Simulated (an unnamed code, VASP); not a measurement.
# Cross-check of Ge24PH11 (Ge(100), buckled dimers) between VASP and the unnamed code

Aim: how closely do two programs agree when they are given the same cell, functional and k mesh?

Main program and level: unnamed code; plane waves, with VASP 6.6.1 beside it; single point at RPBE and single point at LDA.

## (1) The structure

The cell holds 36 atoms: 24 Ge, 11 H and 1 P. Its edges and angles: a = 8.089 Å, b = 8.089 Å, c = 25.884 Å, α = 90.0°, β = 90.0°, γ = 90.0°. It derives from Ge. As first built, before any earlier steps moved the atoms: six layers of Ge with buckled dimers on top and H below. Vacuum lies along c.

## (2) VASP: single point, RPBE

A single point gives forces, pressure and levels at one fixed geometry, so differences don't come from the geometry; what else differs is listed under the comparison.

Lines of VASP's logs that name or quote its potential files are left out.

INCAR reads:

```
SYSTEM = Ge24PH11
PREC = Normal
ENCUT = 300
EDIFF = 1E-05
NELM = 120
ISMEAR = 0
SIGMA = 0.05
LREAL = Auto
ALGO = Fast
GGA = RP
NBANDS = 88
LORBIT = 11
LWAVE = .FALSE.
LCHARG = .FALSE.
KPAR = 4
NCORE = 2
IDIPOL = 3
LDIPOL = .TRUE.
DIPOL = 0.5 0.5 0.453
ISYM = 0
```

POSCAR reads:

```
Ge24PH11
1.0
    8.0893015768      0.0000000000      0.0000000000
    0.0000000000      8.0893015768      0.0000000000
    0.0000000000      0.0000000000     25.8841345353
Ge H P
24 11 1
Direct
    0.0000000000      0.0000000000      0.3297935300
    0.5000000000      0.0000000000      0.3297935300
    0.0000000000      0.5000000000      0.3297935300
    0.5000000000      0.5000000000      0.3297935300
    0.2500000000      0.0000000000      0.3850397200
    0.7500000000      0.0000000000      0.3850397200
    0.2500000000      0.5000000000      0.3850397200
    0.7500000000      0.5000000000      0.3850397200
    0.2499388052      0.2493811037      0.4381847233
    0.7499492161      0.2495437701      0.4378004511
    0.2500130299      0.7493046649      0.4428291978
    0.7499118515      0.7514458087      0.4425413966
    0.9987269144      0.2525568162      0.4915635277
    0.5011307853      0.2526484987      0.4915302585
    0.9994105303      0.7532891583      0.4999091628
    0.5005537695      0.7534707582      0.4999525456
    0.0175641324      0.0127023944      0.5535661207
    0.4830387228      0.0129136142      0.5535460296
    0.9821492161      0.4908515560      0.5517210912
    0.5178102595      0.4909207811      0.5516931203
    0.2503113884      0.0779587265      0.6178848486
    0.7503694445      0.1276953854      0.5832952854
    0.2500183949      0.3897206587      0.5893746145
    0.7499303648      0.4280575773      0.6161160000
    0.0000000000      0.1408774300      0.2897527800
    0.0000000000      0.8591225700      0.2897527800
    0.5000000000      0.1408774300      0.2897527800
    0.5000000000      0.8591225700      0.2897527800
    0.0000000000      0.6408774300      0.2897527800
    0.0000000000      0.3591225700      0.2897527800
    0.5000000000      0.6408774300      0.2897527800
    0.5000000000      0.3591225700      0.2897527800
    0.2499491583      0.4087999123      0.7183489539
    0.3844901609      0.6220558405      0.6899540932
    0.1154122193      0.6220601539      0.6899532411
    0.2499636090      0.5187860767      0.6754793994
```

KPOINTS reads:

```
Automatic mesh
0
Gamma
3 3 1
0 0 0
```

PAW data sets: Ge, H and P (PBE family, release 64).

Command:

```
mpirun -np 8 vasp_std
```

Numbers of over 12 decimals in the logs are rounded to 6 here.

What it wrote:

```text
[banner, memory and clock lines left out]
running    8 mpi-ranks, on    1 nodes
[...]
|                                                                             |
|               ----> ADVICE to this user running VASP <----                  |
|                                                                             |
|     You enforced a specific xc type in the INCAR file but a different       |
|     [... a line on the potential file left out ...]
|     I HOPE YOU KNOW WHAT YOU ARE DOING!                                     |
|                                                                             |

 LDA part: xc-table for (Slater+PW92), standard interpolation
 POSCAR, INCAR and KPOINTS ok, starting setup
[...]
entering main loop
       N       E                     dE             d eps       ncg     rms          rms(c)
DAV:   1     0.481551896234E+03    0.48155E+03   -0.25894E+04   880   0.595E+02
DAV:   2    -0.762456247298E+02   -0.55780E+03   -0.53284E+03  1224   0.142E+02
DAV:   3    -0.139129782904E+03   -0.62884E+02   -0.62047E+02  1048   0.517E+01
DAV:   4    -0.140966811132E+03   -0.18370E+01   -0.18287E+01  1192   0.990E+00
[...]
RMM:  21    -0.137228067427E+03   -0.39893E-04   -0.29536E-06   791   0.266E-03    0.442E-04
RMM:  22    -0.137228078105E+03   -0.10678E-04   -0.66356E-07   621   0.186E-03    0.293E-04
RMM:  23    -0.137228082138E+03   -0.40332E-05   -0.29213E-07   579   0.173E-03
   1 F= -.13722808E+03 E0= -.13722808E+03  d E =-.303360E-07
```

From OUTCAR (step 2):

```text
  Total        8.2555243     16.7199036      4.2745116     -0.0011552      0.4201330     -0.0013521
  in kB        7.8090740     15.8157085      4.0433504     -0.0010927      0.3974126     -0.0012790
  external PRESSURE =       9.2227110 kB  Pullay stress =       0.0000000 kB

 POSITION                                       TOTAL-FORCE (eV/Angst)
 -----------------------------------------------------------------------------------
      0.00000      0.00000      8.53642        -0.015663     -0.111837     -0.050892
      4.04465      0.00000      8.53642         0.017113     -0.111277     -0.050924
      0.00000      4.04465      8.53642         0.008290      0.111127     -0.053789
      4.04465      4.04465      8.53642        -0.007172      0.109306     -0.053729
      2.02233      0.00000      9.96642        -0.000234     -0.320233     -0.295411
      6.06698      0.00000      9.96642         0.000071     -0.267043     -0.422512
      2.02233      4.04465      9.96642        -0.000263      0.244182     -0.309014
      6.06698      4.04465      9.96642         0.000666      0.300879     -0.297700
      2.02183      2.01732     11.34203        -0.002121     -0.011045     -0.047223
      6.06657      2.01863     11.33209         0.000865      0.031364     -0.029769
      2.02243      6.06135     11.46225         0.000682      0.016540     -0.031923
      6.06626      6.07867     11.45480         0.002747     -0.000334     -0.009428
      8.07900      2.04301     12.72370        -0.026457     -0.022980      0.064362
      4.05380      2.04375     12.72284         0.026369     -0.021855      0.064130
[...]
-----------------------------------------------------------------------------------
    total drift:                               -0.012472     -0.022913     -0.072468

  FREE ENERGIE OF THE ION-ELECTRON SYSTEM (eV)
  ---------------------------------------------------
  free  energy   TOTEN  =      -137.2280821385 eV

  energy  without entropy=     -137.2280821082  energy(sigma->0) =     -137.22808212

[... 3 further parts left out ...]
[key lines of the parts left out:]
E-fermi :  -1.3622
```

The gap is read on the k-mesh alone, so it is an upper bound where the band edges lie off the mesh. The PAW data sets were made with PBE, which is usual practice but a small mismatch for other functionals. The data set Ge keeps the semicore shell frozen, which is cheaper and a little less accurate.

## (3) the unnamed code: single point, RPBE

The unnamed code runs on its default PAW (the set named soft_2) files.

The same cell, functional, mesh and smearing now go to the unnamed code, which takes its cutoff from its data sets.

input.yaml reads:

```yaml
crystal:
  lattice:
    - [8.0893015768, 0.0, 0.0]
    - [0.0, 8.0893015768, 0.0]
    - [0.0, 0.0, 25.8841345353]
  atoms:
    - { symbol: Ge, position: [0.0, 0.0, 0.32979353] }
    - { symbol: Ge, position: [0.5, 0.0, 0.32979353] }
    - { symbol: Ge, position: [0.0, 0.5, 0.32979353] }
    - { symbol: Ge, position: [0.5, 0.5, 0.32979353] }
    - { symbol: Ge, position: [0.25, 0.0, 0.38503972] }
    - { symbol: Ge, position: [0.75, 0.0, 0.38503972] }
    - { symbol: Ge, position: [0.25, 0.5, 0.38503972] }
    - { symbol: Ge, position: [0.75, 0.5, 0.38503972] }
    - { symbol: Ge, position: [0.2499388052, 0.2493811037, 0.4381847233] }
    - { symbol: Ge, position: [0.7499492161, 0.2495437701, 0.4378004511] }
    - { symbol: Ge, position: [0.2500130299, 0.7493046649, 0.4428291978] }
    - { symbol: Ge, position: [0.7499118515, 0.7514458087, 0.4425413966] }
    - { symbol: Ge, position: [0.9987269144, 0.2525568162, 0.4915635277] }
    - { symbol: Ge, position: [0.5011307853, 0.2526484987, 0.4915302585] }
    - { symbol: Ge, position: [0.9994105303, 0.7532891583, 0.4999091628] }
    - { symbol: Ge, position: [0.5005537695, 0.7534707582, 0.4999525456] }
    - { symbol: Ge, position: [0.0175641324, 0.0127023944, 0.5535661207] }
    - { symbol: Ge, position: [0.4830387228, 0.0129136142, 0.5535460296] }
    - { symbol: Ge, position: [0.9821492161, 0.490851556, 0.5517210912] }
    - { symbol: Ge, position: [0.5178102595, 0.4909207811, 0.5516931203] }
    - { symbol: Ge, position: [0.2503113884, 0.0779587265, 0.6178848486] }
    - { symbol: Ge, position: [0.7503694445, 0.1276953854, 0.5832952854] }
    - { symbol: Ge, position: [0.2500183949, 0.3897206587, 0.5893746145] }
    - { symbol: Ge, position: [0.7499303648, 0.4280575773, 0.616116] }
    - { symbol: H, position: [0.0, 0.14087743, 0.28975278] }
    - { symbol: H, position: [0.0, 0.85912257, 0.28975278] }
    - { symbol: H, position: [0.5, 0.14087743, 0.28975278] }
    - { symbol: H, position: [0.5, 0.85912257, 0.28975278] }
    - { symbol: H, position: [0.0, 0.64087743, 0.28975278] }
    - { symbol: H, position: [0.0, 0.35912257, 0.28975278] }
    - { symbol: H, position: [0.5, 0.64087743, 0.28975278] }
    - { symbol: H, position: [0.5, 0.35912257, 0.28975278] }
    - { symbol: H, position: [0.2499491583, 0.4087999123, 0.7183489539] }
    - { symbol: H, position: [0.3844901609, 0.6220558405, 0.6899540932] }
    - { symbol: H, position: [0.1154122193, 0.6220601539, 0.6899532411] }
    - { symbol: P, position: [0.249963609, 0.5187860767, 0.6754793994] }
hamiltonian:
  xc: rpbe
  pseudopotentials: { kind: paw }
kpoints:
  mp_grid: { grid: [3, 3, 1] }
scf:
  occupations: { method: gaussian, width: 0.05 }
  n_extra_bands: 13
efield:
  axis: 3
  dipole_correction: true
  ramp_width: 0.04
output:
  forces: true
  eigenvalues: true
```

Command:

```
dft run input.yaml --threads 8 --pin off --max-ram 18432MiB --backend cpu --events-out ev --progress --plain --runs-dir out
```

What it wrote:

```text
scf.n_extra_bands = 13 over 176 filled bands (N_el = 352.0): the run solves 189 bands
Engine: dft, aarch64-unknown-linux-gnu
Pseudopotentials: kind: paw
Pseudopotential: Ge, paw, valence charge 14, recommended cutoff 420 eV (normal), Ge.paw
Pseudopotential: H, paw, valence charge 1, recommended cutoff 420 eV (normal), H.paw
Pseudopotential: P, paw, valence charge 5, recommended cutoff 420 eV (normal), P.paw
Functional definition: RPBE
  parameter kappa = 0.804
  parameter beta = 0.066725
  exchange = rpbe_x(kappa = kappa, mu = beta*pi^2/3)
  correlation = pbe_c(beta = beta)
Crystal: 36 atoms, lattice volume = 1693.775 Å³
Basis set: ecut = 420 eV, 33151 PW (Γ), exchange–correlation on 120×120×360 points (8 copies of the dense FFT grid, shifted against one another)
Bands: 189, of which v1, the nominal top of the filled ones, is band 176 counted from 1 (175 counted from 0)
Symmetry: 1 space group operations
Space group: P1 (ITA 1), of the structure as read, at distance tolerance 1.2e-4 Å
k-points: 5 of 9 (time reversal used)
Non-local potential: Ge, projectors of the file, l = 0: 2, l = 1: 2, l = 2: 3, l = 3: 1
Non-local potential: H, projectors of the file, l = 0: 2, l = 1: 1
Non-local potential: P, projectors of the file, l = 0: 2, l = 1: 2, l = 2: 2
PAW form: soft (Blöchl's): semilocal exchange-correlation on the pseudo side does not see the compensation charge
PAW frozen core: Ge, regenerated for the run's functional, and the local potential with it (the file was generated under x = pbe(κ = 0.804, μ = 0.219515), c = pbe(β = 0.066725))
PAW frozen core: P, regenerated for the run's functional, and the local potential with it (the file was generated under x = pbe(κ = 0.804, μ = 0.219515), c = pbe(β = 0.066725))
PAW one-centre angular grid: Ge, 590 points (default); XC on 64 Gauss nodes
PAW one-centre angular grid: H, 110 points (default); XC on 64 Gauss nodes
PAW one-centre angular grid: P, 110 points (default); XC on 64 Gauss nodes
Initial density: superposition of atomic densities (neutral atoms: chi_scale 0, normalization atom), corrected by the library's trained network
Initial wavefunctions: pseudopotential atomic-orbital guess
Functional: x = rpbe, c = pbe(β = 0.066725)
SCF iter   1: F=—  HF=-104146.957633 eV  |F-HF|=—  |Δ(HF+E_count)|=         —  Δρ=2.58e-3  dr2=5.10e-1  ethr=1.77e-3  p=0.205 e·Å  D=2.19e-2 V/Å  ΔV_dip=-0.57 eV  dr2_dipole=2.09e-1  V_vac-E_F(+/−)=3.96/4.53 eV  ⟨swp⟩=7.2  Hψ=3940  notcnv=0
efield: sawtooth ramp at fractional position 0.9841 (placed from the atoms, in the widest stretch of the axis that holds none; the zero of the levels goes with the place), width 0.0400; the density the first Hamiltonian is built on has a dipole p = 0.205 e·Å; the dipole correction subtracts the counter field D = 2.19e-2 V/Å, which shifts the + side's vacuum level by -0.57 eV against the − side's; the planar-averaged density in the ramp window peaks in size at 1.9e-5 e/Å³
preconditioner: auto → Resta (q_TF=auto, 2.100 Å⁻¹)  ε∞=1.7  [insulator: Δε(μ)=0.445 eV  Ē_g=20.198 eV  σ=0.050 eV  W_gap=1.00  n_scr=260 (ndim 8)  ℏωp=16.9 eV  f_vac=0.586  D(μ)=0.00/eV (n_scr^D=0)  ε∞_Penn≈1.7  vacuum switching on, ρ_ref=3.0e-2 e/Å³]
SCF iter   2: F=—  HF=-104147.220391 eV  |F-HF|=—  |Δ(HF+E_count)|=   2.63e-1  Δρ=3.04e-3  dr2=3.63e0  ethr=1.45e-4  p=0.879 e·Å  D=9.39e-2 V/Å  ΔV_dip=-2.43 eV  dr2_dipole=1.67e0  V_vac-E_F(+/−)=2.87/5.30 eV  ⟨swp⟩=4.2  Hψ=2016  notcnv=0  defer=37
preconditioner: auto → LDOS  [insulator: Δε(μ)=0.077 eV  Ē_g=19.879 eV  σ=0.050 eV  W_gap=0.70  n_scr=260 (ndim 8)  ℏωp=16.9 eV  f_vac=0.587  D(μ)=4.26/eV (n_scr^D=4)  ε∞_Penn≈1.7  β→1.0]
SCF iter   3: F=—  HF=-104146.877471 eV  |F-HF|=—  |Δ(HF+E_count)|=   3.43e-1  Δρ=1.23e-3  dr2=8.89e-2  ethr=1.45e-4  p=0.498 e·Å  D=5.32e-2 V/Å  ΔV_dip=-1.38 eV  dr2_dipole=1.44e-3  V_vac-E_F(+/−)=3.16/4.53 eV  ⟨swp⟩=3.4  Hψ=1552  notcnv=0  defer=34
SCF iter   4: F=—  HF=-104146.854130 eV  |F-HF|=—  |Δ(HF+E_count)|=   2.33e-2  Δρ=4.62e-4  dr2=1.64e-2  ethr=2.52e-5  p=0.458 e·Å  D=4.89e-2 V/Å  ΔV_dip=-1.27 eV  dr2_dipole=8.70e-4  V_vac-E_F(+/−)=3.34/4.61 eV  ⟨swp⟩=3.6  Hψ=1876  notcnv=0  defer=34
SCF iter   5: F=—  HF=-104146.850461 eV  |F-HF|=—  |Δ(HF+E_count)|=   3.67e-3  Δρ=1.50e-4  dr2=1.71e-3  ethr=4.67e-6  p=0.464 e·Å  D=4.95e-2 V/Å  ΔV_dip=-1.28 eV  dr2_dipole=1.51e-4  V_vac-E_F(+/−)=3.31/4.59 eV  ⟨swp⟩=2.8  Hψ=2079  notcnv=0  defer=34
SCF iter   6: F=—  HF=-104146.850178 eV  |F-HF|=—  |Δ(HF+E_count)|=   2.84e-4  Δρ=4.50e-5  dr2=1.33e-4  ethr=4.87e-7  p=0.472 e·Å  D=5.05e-2 V/Å  ΔV_dip=-1.31 eV  dr2_dipole=4.34e-6  V_vac-E_F(+/−)=3.30/4.60 eV  ⟨swp⟩=3.0  Hψ=1245  notcnv=0  defer=34
SCF iter   7: F=—  HF=-104146.850205 eV  |F-HF|=—  |Δ(HF+E_count)|=   2.73e-5  Δρ=2.07e-5  dr2=3.48e-5  ethr=3.79e-8  p=0.472 e·Å  D=5.04e-2 V/Å  ΔV_dip=-1.31 eV  dr2_dipole=4.30e-6  V_vac-E_F(+/−)=3.29/4.60 eV  ⟨swp⟩=2.8  Hψ=1183  notcnv=0  defer=34
SCF iter   8: F=—  HF=-104146.850255 eV  |F-HF|=—  |Δ(HF+E_count)|=   4.93e-5  Δρ=1.05e-5  dr2=5.60e-6  ethr=9.88e-9  p=0.473 e·Å  D=5.05e-2 V/Å  ΔV_dip=-1.31 eV  dr2_dipole=3.14e-8  V_vac-E_F(+/−)=3.29/4.60 eV  ⟨swp⟩=2.2  Hψ=1172  notcnv=0  defer=34
SCF iter   9: F=—  HF=-104146.850257 eV  |F-HF|=—  |Δ(HF+E_count)|=   2.41e-6  Δρ=4.46e-6  dr2=5.16e-7  ethr=1.59e-9  p=0.473 e·Å  D=5.05e-2 V/Å  ΔV_dip=-1.31 eV  dr2_dipole=3.02e-10  V_vac-E_F(+/−)=3.29/4.60 eV  ⟨swp⟩=3.0  Hψ=1205  notcnv=0  defer=34
SCF iter  10: F=—  HF=-104146.850258 eV  |F-HF|=—  |Δ(HF+E_count)|=   9.38e-7  Δρ=2.05e-6  dr2=1.15e-7  ethr=2.84e-11  p=0.473 e·Å  D=5.05e-2 V/Å  ΔV_dip=-1.31 eV  dr2_dipole=2.00e-9  V_vac-E_F(+/−)=3.29/4.60 eV  ⟨swp⟩=13.6  Hψ=4305  notcnv=0
SCF iter  11: F=-104146.850258 eV  HF=-104146.850258 eV  |F-HF|=6.31e-8  |Δ(HF+E_count)|=   2.66e-7  Δρ=7.51e-7  dr2=8.90e-9  ethr=2.84e-11  p=0.473 e·Å  D=5.05e-2 V/Å  ΔV_dip=-1.31 eV  dr2_dipole=4.43e-10  V_vac-E_F(+/−)=3.29/4.60 eV  ⟨swp⟩=5.0  Hψ=3239  notcnv=0
SCF 1 converged in 11 iterations: F = -104146.850258 eV  dr2 = 8.90e-9
  greatest PAW one-centre occupation: 0.998 electrons in one spin orbital (limit 2), on the Ge atom at site 22 (counted from 0), in its partial waves of l = 2
SCF converged after 11 iterations
Free energy (F): -104146.850258 eV
Harris-Foulkes:  -104146.850258 eV  (|F-HF|=6.31e-8)
Internal energy: -104146.850258 eV  (E = F + TS)
E sigma→0 (E₀):  -104146.850258 eV
Fermi energy:    0.281798 eV
Dipole field:    D = 0.050514 V/Å  (p = 0.472830 e·Å, saw-weighted, corrected)
Work function:   Φ+ = 3.2939 eV   Φ− = 4.6015 eV
Levels:          The Fermi level and band energies are counted from a zero that moves with the ramp; work functions are not
--- Per-component energies (eV) ---
  E_band       = -6321.883464
  E_kinetic    = 2873.960639
  E_local      = -373714.076742  (includes V_loc(G=0)·N_el)
  E_nonlocal   = 10075.718827
  E_hartree    = 181810.370207
  E_xc         = -1966.713465
  E_vxc        = -1720.318337  (∫ρ·V_xc dr)
  E_paw        = -49178.428653  (= ΣΔE_a)
  E_vpaw       = -7474.321795  (= ΣTr[D̂ρ^β])
  E_aug_tail   = -0.006459  (compensation charges beyond the density's cutoff)
  E_efield     = 0.011942  (sawtooth field / dipole correction)
  E_vefield    = 16.420645  (∫n·V_field dr)
  E_ewald      = 125956.709750
  E_core_change = -4.396305  (= ΣΔE_core)
  E_smearing   = -0.000000  (= −TS)
  E_closure    = 0.000000  (closes the sum)
  Σ components = -104146.850258   (vs F -104146.850258, Δ=0.00e0)
--- Forces (eV/Å), atoms counted from 1 ---
  atom   1  Ge    -0.01637774    -0.11094939    -0.28525053
  atom   2  Ge     0.01712321    -0.11039023    -0.28528192
  atom   3  Ge     0.00816331     0.10929314    -0.28815659
  atom   4  Ge    -0.00775304     0.10749882    -0.28810041
  atom   5  Ge    -0.00059667    -0.30029092    -0.28741864
  atom   6  Ge    -0.00030110    -0.24849876    -0.41108276
  atom   7  Ge    -0.00060616     0.22663909    -0.30162763
  atom   8  Ge     0.00029338     0.27939752    -0.29061846
  atom   9  Ge    -0.00163501    -0.01303843    -0.05517377
  atom  10  Ge    -0.00029987     0.01987185    -0.02712548
  atom  11  Ge     0.00042761     0.01684656    -0.03724622
  atom  12  Ge     0.00220961    -0.00380581    -0.00854378
  atom  13  Ge    -0.03546852    -0.01124012     0.06325512
  atom  14  Ge     0.03665023    -0.01277381     0.06491406
  atom  15  Ge     0.02358139     0.00965192     0.01497978
  atom  16  Ge    -0.02411244     0.00455627     0.00921776
  atom  17  Ge     0.01725796    -0.00458191     0.08978705
  atom  18  Ge    -0.01628139    -0.00023447     0.09001737
  atom  19  Ge    -0.06160407    -0.00637531     0.09830874
  atom  20  Ge     0.06174718    -0.00747118     0.09950135
  atom  21  Ge    -0.00123352    -0.02408980     0.09485804
  atom  22  Ge    -0.00288003     0.02265657     0.06601227
  atom  23  Ge    -0.00006334    -0.02311720     0.03294449
  atom  24  Ge     0.00212054    -0.00769331     0.05297051
[...]
atom  29  H      0.00474527     0.25570590     0.18823675
  atom  30  H     -0.00630540    -0.27026067     0.20423837
  atom  31  H     -0.00502764     0.25584750     0.18843144
  atom  32  H      0.00635384    -0.27016665     0.20399433
  atom  33  H      0.00018399     0.03692519     0.03655925
  atom  34  H     -0.02154691    -0.00102112     0.00626519
  atom  35  H      0.02404374    -0.00286524     0.00487345
  atom  36  P     -0.00235193     0.04828693     0.17421094
  max |Σ_I F_I| component: 4.51e-5 eV/Å
--- Band table (eV; the first three rows and the last of 5) ---
  k-point 0: bands = [... 172 lower, -0.6139, -0.3264, -0.2570, -0.0006, 0.4650, 0.9383, 1.1906, 1.3981, ... 9 higher]
  k-point 1: bands = [... 172 lower, -0.5659, -0.4045, -0.1473, 0.0941, 0.5686, 1.2070, 1.5389, 1.7260, ... 9 higher]
  k-point 2: bands = [... 172 lower, -0.6540, -0.4117, -0.3514, -0.2989, 0.9092, 1.2155, 1.5843, 1.7234, ... 9 higher]
  k-point 4: bands = [... 172 lower, -0.9024, -0.8347, -0.4592, -0.2802, 1.0652, 1.7333, 1.9125, 2.0571, ... 9 higher]
```

Wall time 51 s (8 threads of Arm Neoverse V1, shared host); peak memory 6.7 GiB.

The column dr2 measures how far the density is from self-consistency, as an energy; F and HF (Harris–Foulkes) agree once it is small.

## (4) Differences

Known differences besides the PAW data sets themselves: the data sets hold 352 valence electrons in the unnamed code (default PAW (the set named soft_2) files) and 112 in VASP; the cutoff is 420 eV in the unnamed code and 300 eV in VASP (PREC = Normal, projectors in real space); the unnamed code makes its cores anew for this functional, VASP keeps those of its PBE data sets; VASP leaves aspherical gradient terms in its spheres out (LASPH is not set), the unnamed code keeps them. Total energies have different zeros and are not compared.

Both answers:

```
              quantity  unnamed  VASP  difference
gap on the k mesh (eV)   0.371  0.355      +0.016
```

Forces on 10 of the 36 atoms, picked by the larger force of the two programs (eV/Å; atoms numbered as in POSCAR):

```
atom         unnamed x, y, z           VASP x, y, z
 Ge5  -0.001, -0.300, -0.287  0.000, -0.320, -0.295
 Ge6   0.000, -0.248, -0.411  0.000, -0.267, -0.423
 Ge8    0.000, 0.279, -0.291   0.001, 0.301, -0.298
 H25     0.003, 0.271, 0.204    0.003, 0.430, 0.054
 H27    -0.003, 0.271, 0.204   -0.003, 0.430, 0.054
 H28   -0.002, -0.254, 0.187  -0.001, -0.410, 0.038
 H29     0.005, 0.256, 0.188    0.005, 0.413, 0.039
 H30   -0.006, -0.270, 0.204  -0.006, -0.428, 0.054
 H31    -0.005, 0.256, 0.188   -0.005, 0.413, 0.039
 H32    0.006, -0.270, 0.204   0.007, -0.427, 0.054
```

The forces differ by 76 meV/Å r.m.s., which is 50.4 % of the r.m.s. force of 0.15 eV/Å (both taken over all components).

(Part 1 of 2 ends here.)

[Lines on the potential files, build, host, timing and source positions are cut from VASP's logs without a mark.]

[Logs are printed without paths, hosts, clocks, repeated set-up lines and the standing remarks that a program may print on its own settings, such as how far it seeks lower states.]

[Hosts, paths, dates, database ids (printed as entryN), source tags and the programs' standing remarks are cut or masked in the printed files.]
